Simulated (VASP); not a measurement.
# Adsorption sites of NO on Au(111), part 3 of 7

Where does NO sit on Au(111), and how strongly does it bind?

VASP 6.6.1, plane waves and PAW; the level of theory is named at each step.

So far. Step 3 (The bulk reference, job self-consistent run, k-mesh …): The run ends at a pressure of 0.17 GPa. Step 4 (Surface relaxation): The run ended after 7 ionic steps, 0.029 eV below its first step, once the forces on the free atoms met EDIFFG = -0.03.

### Step 5. Potential and states of the slab

Level of this step: RPBE; plane waves and PAW (Au) (VASP).

A static run writes the electrostatic potential without exchange and correlation (LVHAR), which is flat in the vacuum and gives the level to count from. The dipole correction cancels the field that unlike faces would set up across the vacuum.

File INCAR:

```
SYSTEM = Au
PREC = Normal
ENCUT = 440
EDIFF = 1E-06
NELM = 120
ISMEAR = 1
SIGMA = 0.15
LREAL = .FALSE.
ALGO = Fast
GGA = RP
NBANDS = 81
LASPH = .TRUE.
LORBIT = 11
LWAVE = .FALSE.
LCHARG = .FALSE.
KPAR = 4
IDIPOL = 3
LDIPOL = .TRUE.
DIPOL = 0.5 0.5 0.503
LVHAR = .TRUE.
LVACPOTAV = .TRUE.
NEDOS = 1500
```

File POSCAR:

```
Au
1.0
    5.9349673561      0.0000000000      0.0000000000
    2.9674836780      5.1398325010      0.0000000000
    0.0000000000      0.0000000000     19.8458805542
Au
12
Selective dynamics
Direct
    0.1666666700      0.1666666700      0.3779121800  F F F
    0.6666666700      0.1666666700      0.3779121800  F F F
    0.1666666700      0.6666666700      0.3779121800  F F F
    0.6666666700      0.6666666700      0.3779121800  F F F
    0.8333333300      0.3333333300      0.5026935761  T T T
    0.3333333300      0.3333333300      0.5026935761  T T T
    0.8333333300      0.8333333300      0.5026935761  T T T
    0.3333333300      0.8333333300      0.5026935761  T T T
    0.0000000000      0.0000000000      0.6274078850  T T T
    0.5000000000      0.0000000000      0.6274078850  T T T
    0.0000000000      0.5000000000      0.6274078850  T T T
    0.5000000000      0.5000000000      0.6274078850  T T T
```

File KPOINTS:

```
Automatic mesh
0
Gamma
6 6 1
0 0 0
```

Potentials, in the order of the species: Au (PBE family, release 64).

Run with:

```sh
$ mpirun -np 4 vasp_std
```

Output:

```text
[... set-up lines as in an earlier step ...]
 entering main loop
       N       E                     dE             d eps       ncg     rms          rms(c)
DAV:   1     0.820768919631E+03    0.82077E+03   -0.52716E+04  1134   0.121E+03
DAV:   2     0.194121902529E+02   -0.80136E+03   -0.74147E+03  1346   0.258E+02
DAV:   3    -0.306813952968E+02   -0.50094E+02   -0.47874E+02  1281   0.586E+01
DAV:   4    -0.318310434741E+02   -0.11496E+01   -0.11433E+01  1394   0.917E+00
DAV:   5    -0.318644115265E+02   -0.33368E-01   -0.33329E-01  1289   0.154E+00    0.194E+01
RMM:   6    -0.296365268798E+02    0.22279E+01   -0.62124E+00  1161   0.939E+00    0.141E+01
RMM:   7    -0.295891515369E+02    0.47375E-01   -0.13866E+00  1204   0.381E+00    0.678E+00
RMM:   8    -0.295814612945E+02    0.76902E-02   -0.25637E-01  1225   0.181E+00    0.962E-01
RMM:   9    -0.295767339299E+02    0.47274E-02   -0.25772E-02  1239   0.494E-01    0.219E-01
RMM:  10    -0.295775067929E+02   -0.77286E-03   -0.59572E-03  1297   0.175E-01    0.128E-01
RMM:  11    -0.295784156773E+02   -0.90888E-03   -0.15180E-03  1273   0.110E-01    0.159E-01
RMM:  12    -0.295787051424E+02   -0.28947E-03   -0.51454E-04  1273   0.689E-02    0.239E-02
RMM:  13    -0.295789029096E+02   -0.19777E-03   -0.13208E-04  1354   0.271E-02    0.156E-02
RMM:  14    -0.295789797081E+02   -0.76799E-04   -0.36991E-05  1311   0.156E-02    0.553E-03
RMM:  15    -0.295790427138E+02   -0.63006E-04   -0.20214E-05  1116   0.857E-03    0.268E-03
RMM:  16    -0.295790521722E+02   -0.94584E-05   -0.31358E-06   854   0.410E-03    0.215E-03
RMM:  17    -0.295790809318E+02   -0.28760E-04   -0.15110E-05   966   0.512E-03    0.442E-03
RMM:  18    -0.295790815367E+02   -0.60496E-06   -0.65542E-07   726   0.233E-03
 -----------------------------------------------------------------------------
|                                                                             |
|           W    W    AA    RRRRR   N    N  II  N    N   GGGG   !!!           |
|           W    W   A  A   R    R  NN   N  II  NN   N  G    G  !!!           |
|           W    W  A    A  R    R  N N  N  II  N N  N  G       !!!           |
|           W WW W  AAAAAA  RRRRR   N  N N  II  N  N N  G  GGG   !            |
|           WW  WW  A    A  R   R   N   NN  II  N   NN  G    G                |
|           W    W  A    A  R    R  N    N  II  N    N   GGGG   !!!           |
|                                                                             |
|     Did not find any points to average over, which means that no vacuum     |
|     field-free region was found. Please increase the size of  your cell     |
|     in the dimension of the dipole correction to obtain accurate            |
|     workfunction values.                                                    |
|                                                                             |
 -----------------------------------------------------------------------------

   1 F= -.29579082E+02 E0= -.29578465E+02  d E =-.184923E-02
```

It took 47 s on 4 MPI ranks of Intel Xeon 6975P-C (Granite Rapids), shared host; peak memory 1.6 GiB.

From OUTCAR (step 5):

```text
   NELECT =     132.0000    total number of electrons

 dipolmoment           0.000000      0.000000     -0.000101 electrons x Angstroem

 E-fermi :  -0.2921

 k-point     1 :       0.0000    0.0000    0.0000
  band No.  band energies     occupation
    ...
     59      -1.7646      2.00000
     60      -1.7463      2.00000
     61      -1.7463      2.00000
     62      -1.7463      2.00000
     63      -1.6673      2.00000
     64       0.2339     -0.00001
     65       0.2339     -0.00001
     66       0.2339     -0.00001
     67       0.3910     -0.00000
     68       0.9918     -0.00000
    ...

  Total      -11.8188588    -11.8188588      0.4302045      0.0000000      0.0000000      0.0000000
  in kB      -31.2786825    -31.2786825      1.1385390      0.0000000      0.0000000      0.0000000
  external PRESSURE =     -20.4729420 kB  Pullay stress =       0.0000000 kB

 POSITION                                       TOTAL-FORCE (eV/Angst)
 -----------------------------------------------------------------------------------
      1.48374      0.85664      7.50000        -0.000000      0.000000     -0.020076
      4.45123      0.85664      7.50000         0.000000     -0.000000     -0.020076
      2.96748      3.42656      7.50000         0.000000      0.000000     -0.020076
      5.93497      3.42656      7.50000        -0.000000     -0.000000     -0.020076
      5.93497      1.71328      9.97640        -0.000000      0.000000     -0.003251
      2.96748      1.71328      9.97640         0.000000     -0.000000     -0.003251
      7.41871      4.28319      9.97640         0.000000      0.000000     -0.003251
      4.45123      4.28319      9.97640        -0.000000      0.000000     -0.003251
      0.00000      0.00000     12.45146         0.000000      0.000000      0.023327
      2.96748      0.00000     12.45146         0.000000      0.000000      0.023327
      1.48374      2.56992     12.45146         0.000000      0.000000      0.023327
      4.45123      2.56992     12.45146         0.000000      0.000000      0.023327
 -----------------------------------------------------------------------------------
    total drift:                               -0.000002     -0.000001      0.005201

  FREE ENERGIE OF THE ION-ELECTRON SYSTEM (eV)
  ---------------------------------------------------
  free  energy   TOTEN  =       -29.5790815367 eV

  energy  without entropy=      -29.5772323041  energy(sigma->0) =      -29.57846513

 vacuum level on the upper side and lower side of the slab         4.885         4.886

[... 6 parts as in an earlier step ...]

[... 11 further parts left out ...]
```

This step gave:

```yaml
electronic_cycles: 18
fermi_energy: -0.2921 eV
dipole_moment: 0, 0, -1.01e-4 e·Å
vacuum_levels: 4.885, 4.886 eV
work_functions_of_the_upper_and_lower_face: 5.177, 5.178 eV
```

Zero at the Fermi level. Table of planar average of the electrostatic potential by height:

height (Å), planar average of the electrostatic potential (eV) and a bar from the least value:
```
      0.0        5.2 ##############################
      0.5        5.2 ##############################
      1.0        5.2 ##############################
      1.5        5.2 ##############################
      2.0        5.2 ##############################
      2.5        5.2 ##############################
      3.0        5.2 ##############################
      3.5        5.2 ##############################
      4.0        5.2 ##############################
      4.5        5.2 ##############################
      5.0        5.1 ##############################
      5.5        4.9 ##############################
      6.0        4.3 #############################
      6.5        1.3 #########################
      7.0      -10.5 ##########
      7.5      -17.6 #
      8.0      -10.7 ##########
      8.5        0.5 ########################
      9.0        0.0 #######################
      9.5      -11.6 ########
     10.0      -18.1 
     10.5      -10.5 ##########
     11.0        0.6 ########################
     11.5       -0.1 #######################
     12.0      -11.9 ########
     12.5      -17.6 #
     13.0       -9.3 ###########
     13.5        1.9 ##########################
     14.0        4.4 #############################
     14.5        5.0 ##############################
     15.0        5.1 ##############################
     15.5        5.2 ##############################
     16.0        5.2 ##############################
     16.5        5.2 ##############################
     17.0        5.2 ##############################
     17.5        5.2 ##############################
     18.0        5.2 ##############################
     18.5        5.2 ##############################
     19.0        5.2 ##############################
     19.5        5.2 ##############################
```

Density of states in the PAW spheres, an atom over height of the layer and energy from the Fermi level.

Ten even steps from '_' (0.03 states/eV) to '@' (3.50 states/eV), each cell a mean:
```
______
__..__
______
______
______
::..::
%%%%%%
******
@@++@@
**--**
%%**%%
******
++##++
::--::
--**--
--**--
__::__
__..__
______
______
______
______
```
Columns: height of the layer (Å) from 7.5 to 12.5; rows upwards: energy from the Fermi level (eV) from -7.9 to 0.5.

The map of layer states is cut here 0.5 eV above the Fermi level, so it leaves out the states above that.

The vacuum level lies 5.18 eV above the Fermi level at the upper face; both faces agree, as the slab has next to no dipole.

The program found no field-free point at its default tolerance, but its printed level agrees with the flat part of the planar average.

On this mesh the fine structure of the density of states is sampling noise, and high empty states may be cut by the number of bands.

### Step 6. The free molecule

This step: RPBE, spin-polarised, with small moments to start from; plane waves and PAW (N, O) (VASP 6.6.1).

System of this step: NO. The cell holds 2 atoms: 1 N and 1 O. Cell: a = 11.000 Å, b = 11.500 Å, c = 14.000 Å, α = 90.0°, β = 90.0°, γ = 90.0°. Vacuum lies along a, b and c.

The adsorption energy needs the molecule on its own, relaxed in a large box with the same cutoff and functional.

File INCAR:

```
SYSTEM = NO
PREC = Normal
ENCUT = 440
EDIFF = 1E-05
NELM = 120
ISMEAR = 0
SIGMA = 0.01
LREAL = .FALSE.
ALGO = Normal
GGA = RP
NBANDS = 12
ISPIN = 2
MAGMOM = 0.6 0.6
LORBIT = 11
LWAVE = .FALSE.
LCHARG = .FALSE.
NCORE = 4
IBRION = 2
NSW = 30
ISIF = 2
EDIFFG = -0.03
POTIM = 0.4
MAXMIX = 40
ISYM = 0
```

File POSCAR:

```
NO
1.0
   11.0000000000      0.0000000000      0.0000000000
    0.0000000000     11.5000000000      0.0000000000
    0.0000000000      0.0000000000     14.0000000000
N O
1 1
Direct
    0.5000000000      0.5000000000      0.4585714300
    0.5000000000      0.5000000000      0.5414285700
```

File KPOINTS:

```
Automatic mesh
0
Gamma
1 1 1
0 0 0
```

The projector-augmented-wave data sets are N and O (PBE family, release 64).

Run with:

```sh
$ mpirun -np 4 vasp_gam
```

Output:

```text
[banner, memory and clock lines left out]
running    4 mpi-ranks, on    1 nodes
 distrk:  each k-point on    4 cores,    1 groups
 distr:  one band on    4 cores,    1 groups

 POSCAR found type information on POSCAR N O
 POSCAR found :  2 types and       2 ions
 [... a notice as in an earlier step ...]

 LDA part: xc-table for (Slater+PW92), standard interpolation
 POSCAR, INCAR and KPOINTS ok, starting setup
 FFT: planning ... GRIDC
 FFT: planning ... GRID_SOFT
 FFT: planning ... GRID
 WAVECAR not read
 entering main loop
       N       E                     dE             d eps       ncg     rms          rms(c)
DAV:   1     0.119156737264E+03    0.11916E+03   -0.19435E+03    64   0.363E+02
DAV:   2     0.289540242252E+02   -0.90203E+02   -0.89128E+02    84   0.786E+01
DAV:   3    -0.927464130397E+01   -0.38229E+02   -0.38113E+02    68   0.817E+01
DAV:   4    -0.120969764110E+02   -0.28223E+01   -0.28219E+01    76   0.266E+01
DAV:   5    -0.121033326822E+02   -0.63563E-02   -0.63220E-02    60   0.123E+00    0.759E+00
DAV:   6    -0.117392131793E+02    0.36412E+00   -0.14469E+00    48   0.984E+00    0.389E+00
DAV:   7    -0.118303303890E+02   -0.91117E-01   -0.28343E-01    48   0.426E+00    0.207E+00
DAV:   8    -0.118819900552E+02   -0.51660E-01   -0.10328E-01    52   0.212E+00    0.590E-01
DAV:   9    -0.119275273883E+02   -0.45537E-01   -0.14125E-02    52   0.935E-01    0.403E-01
DAV:  10    -0.119452591464E+02   -0.17732E-01   -0.17611E-02    48   0.504E-01    0.709E-01
DAV:  11    -0.119353977583E+02    0.98614E-02   -0.21154E-02    52   0.593E-01    0.314E-01
DAV:  12    -0.119448745720E+02   -0.94768E-02   -0.77415E-03    48   0.401E-01    0.118E-01
DAV:  13    -0.119534772010E+02   -0.86026E-02   -0.64161E-04    48   0.241E-01    0.455E-02
DAV:  14    -0.119575259022E+02   -0.40487E-02   -0.20145E-04    56   0.121E-01    0.225E-02
DAV:  15    -0.119599155201E+02   -0.23896E-02   -0.20105E-04    56   0.777E-02    0.983E-03
DAV:  16    -0.119605667193E+02   -0.65120E-03   -0.55344E-05    52   0.422E-02    0.882E-03
DAV:  17    -0.119610895095E+02   -0.52279E-03   -0.51567E-05    56   0.436E-02    0.850E-03
DAV:  18    -0.119614237163E+02   -0.33421E-03   -0.70761E-05    56   0.411E-02    0.684E-03
DAV:  19    -0.119615379052E+02   -0.11419E-03   -0.10686E-05    56   0.195E-02    0.631E-03
DAV:  20    -0.119617366764E+02   -0.19877E-03   -0.18451E-05    48   0.209E-02    0.641E-03
DAV:  21    -0.119617899248E+02   -0.53248E-04   -0.62141E-06    56   0.132E-02    0.618E-03
DAV:  22    -0.119618145095E+02   -0.24585E-04   -0.43559E-06    48   0.109E-02    0.544E-03
DAV:  23    -0.119618355353E+02   -0.21026E-04   -0.37249E-06    52   0.998E-03    0.537E-03
DAV:  24    -0.119618445615E+02   -0.90262E-05   -0.11110E-06    56   0.711E-03
   1 F= -.11961845E+02 E0= -.11961845E+02  d E =-.119618E+02  mag=     1.0001
 curvature:   0.00 expect dE= 0.000E+00 dE for cont linesearch  0.000E+00
 trial: gam= 0.00000 g(F)=  0.197E+00 g(S)=  0.000E+00 ort = 0.000E+00 (trialstep = 0.100E+01)
 search vector abs. value=  0.197E+00
 bond charge predicted
       N       E                     dE             d eps       ncg     rms          rms(c)
DAV:   1    -0.115543486071E+02    0.40749E+00   -0.42665E+01    56   0.521E+01    0.264E+00
DAV:   2    -0.114284004292E+02    0.12595E+00   -0.86269E-01    48   0.699E+00    0.952E-01
DAV:   3    -0.114997229303E+02   -0.71323E-01   -0.58625E-02    48   0.187E+00    0.504E-01
DAV:   4    -0.115167440007E+02   -0.17021E-01   -0.29310E-02    48   0.114E+00    0.240E-01
DAV:   5    -0.115171013539E+02   -0.35735E-03   -0.14650E-02    48   0.724E-01    0.163E-01
DAV:   6    -0.115285472329E+02   -0.11446E-01   -0.24622E-03    52   0.496E-01    0.595E-02
DAV:   7    -0.115302667651E+02   -0.17195E-02   -0.26676E-03    48   0.322E-01    0.469E-02
DAV:   8    -0.115320656505E+02   -0.17989E-02   -0.37413E-04    48   0.148E-01    0.244E-02
DAV:   9    -0.115328506023E+02   -0.78495E-03   -0.13732E-04    48   0.126E-01    0.683E-03
DAV:  10    -0.115331678492E+02   -0.31725E-03   -0.46590E-05    48   0.466E-02    0.809E-03
DAV:  11    -0.115333964660E+02   -0.22862E-03   -0.19860E-05    48   0.337E-02    0.892E-03
DAV:  12    -0.115335162996E+02   -0.11983E-03   -0.18142E-05    52   0.316E-02    0.719E-03
DAV:  13    -0.115335676030E+02   -0.51303E-04   -0.64184E-06    48   0.172E-02    0.487E-03
DAV:  14    -0.115336122807E+02   -0.44678E-04   -0.46717E-06    52   0.137E-02    0.454E-03
DAV:  15    -0.115336347054E+02   -0.22425E-04   -0.77019E-06    48   0.167E-02    0.534E-03
DAV:  16    -0.115336468537E+02   -0.12148E-04   -0.67248E-06    48   0.131E-02    0.463E-03
DAV:  17    -0.115336520392E+02   -0.51854E-05   -0.21962E-06    48   0.973E-03
   2 F= -.11533652E+02 E0= -.11533652E+02  d E =0.428193E+00  mag=     1.0001
[...]
3 F= -.11973714E+02 E0= -.11973714E+02  d E =-.118695E-01  mag=     1.0001
 curvature:  -0.09 expect dE=-0.213E-04 dE for cont linesearch -0.213E-04
 ZBRENT: interpolating
 opt :   0.1233  next Energy=   -11.973728 (dE=-0.119E-01)
 bond charge predicted
       N       E                     dE             d eps       ncg     rms          rms(c)
DAV:   1    -0.119737290266E+02   -0.11527E-04   -0.78311E-04    48   0.228E-01    0.129E-02
DAV:   2    -0.119737281660E+02    0.86067E-06   -0.15490E-05    48   0.325E-02
   4 F= -.11973728E+02 E0= -.11973728E+02  d E =-.118836E-01  mag=     1.0001
 curvature:  -0.06 expect dE=-0.108E-06 dE for cont linesearch -0.108E-06
 trial: gam= 0.00000 g(F)=  0.175E-05 g(S)=  0.000E+00 ort =-0.588E-03 (trialstep = 0.825E+00)
 search vector abs. value=  0.175E-05
 reached required accuracy - stopping structural energy minimisation
```

The job ended after 23 s (4 MPI ranks; peak memory 1.1 GiB).

From OUTCAR (step 6):

```text
   k-points           NKPTS =      1   k-points in BZ     NKDIM =      1   number of bands    NBANDS=     12

   ENCUT  =  440.0 eV  32.34 Ry    5.69 a.u.  18.81 19.67 23.94*2*pi/ulx,y,z

   NELECT =      11.0000    total number of electrons

 E-fermi :  -4.5420

 spin component 1
 k-point     1 :       0.0000    0.0000    0.0000
  band No.  band energies     occupation
    ...
      2     -16.9443      1.00000
      3     -12.5704      1.00000
      4     -12.5585      1.00000
      5     -11.5794      1.00000
      6      -4.6151      1.00000
      7      -4.3610      0.00000
      8      -0.3242      0.00000
      9       0.4335      0.00000
     10       0.5519      0.00000
     11       0.7253      0.00000
    ...

 spin component 2
 k-point     1 :       0.0000    0.0000    0.0000
  band No.  band energies     occupation
      1     -30.6830      1.00000
      2     -16.1716      1.00000
      3     -12.3008      1.00000
      4     -11.2495      1.00000
      5     -11.0523      1.00000
      6      -3.9519      0.00000
      7      -2.6980      0.00000
      8      -0.1964      0.00000
      9       0.5246      0.00000
     10       0.6236      0.00000
    ...

  Total       -0.4092897     -0.4706525     -0.3777522      0.0579447     -0.0000000      0.0000001
  in kB       -0.3702737     -0.4257870     -0.3417426      0.0524210     -0.0000000      0.0000001
  external PRESSURE =      -0.3792678 kB  Pullay stress =       0.0000000 kB

 POSITION                                       TOTAL-FORCE (eV/Angst)
 -----------------------------------------------------------------------------------
      5.50000      5.75000      6.41240         0.000000     -0.000000      0.004768
      5.50000      5.75000      7.58760        -0.000000      0.000000     -0.004768
 -----------------------------------------------------------------------------------
    total drift:                                0.000000     -0.000000      0.005493

  FREE ENERGIE OF THE ION-ELECTRON SYSTEM (eV)
  ---------------------------------------------------
  free  energy   TOTEN  =       -11.9737281660 eV

  energy  without entropy=      -11.9737281660  energy(sigma->0) =      -11.97372817

 magnetization (x)
# of ion       s       p       d       tot
------------------------------------------
    1        0.009   0.441   0.000   0.450
    2        0.003   0.257   0.000   0.260
--------------------------------------------------
tot          0.012   0.698   0.000   0.710

[... 1 part as in an earlier step ...]

[... 7 further parts left out ...]
```

CONTCAR:

```
NO
   1.00000000000000
    11.0000000000000000    0.0000000000000000    0.0000000000000000
     0.0000000000000000   11.5000000000000000    0.0000000000000000
     0.0000000000000000    0.0000000000000000   14.0000000000000000
  N               O
     1     1
Direct
     0.5000000000109029    0.4999999999357311    0.4580287888065547
     0.4999999999890969    0.5000000000642689    0.5419712111934452
```

Relaxation path:

```csv
step,energy less that of the first step (eV),largest force (eV/Å)
1,0.0000,1.5965
2,0.4282,7.0764
3,-0.0119,0.0549
4,-0.0119,0.0048
```

The relaxed structure:

```cif
data_structure
_symmetry_space_group_name_H-M 'P 1'
_symmetry_Int_Tables_number 1
_cell_length_a 11.0000
_cell_length_b 11.5000
_cell_length_c 14.0000
_cell_angle_alpha 90.000
_cell_angle_beta 90.000
_cell_angle_gamma 90.000
_cell_volume 1771.00
loop_
_atom_site_label
_atom_site_type_symbol
_atom_site_fract_x
_atom_site_fract_y
_atom_site_fract_z
_atom_site_occupancy
N1 N 0.50000 0.50000 0.45803 1
O2 O 0.50000 0.50000 0.54197 1
```

Numbers from this step:

| Item | Value |
| --- | --- |
| electronic cycles | 56 |
| electrons | 11 |
| free energy (TOTEN) | -11.97 eV |
| moment of the cell, from the last line of the log | 1.000 μB |
| gap between the highest filled and lowest empty level | 0.2541 eV |

Spin moment in the PAW sphere by atom:

```csv
atom,spin moment in the PAW sphere (μB)
N1,0.450
O2,0.260
```

The run ended after 4 ionic steps, 0.012 eV below its first step, once the forces on the free atoms met EDIFFG = -0.03.

Energy at zero smearing: -11.97373 eV.

[end of part 3 of 7]

[Lines on the potential files, build, host, timing and source positions are cut from VASP's logs without a mark.]

[Logs are printed without paths, hosts, clocks, repeated set-up lines and the standing remarks that a program may print on its own settings, such as how far it seeks lower states.]

[Hosts, paths, dates, database ids (printed as entryN), source tags and the programs' standing remarks are cut or masked in the printed files.]

[Runs that stopped without an error message from VASP are left out.]

[In band tables of VASP the shares of atoms and orbitals are scaled to a sum of 1 inside the atoms' spheres.]
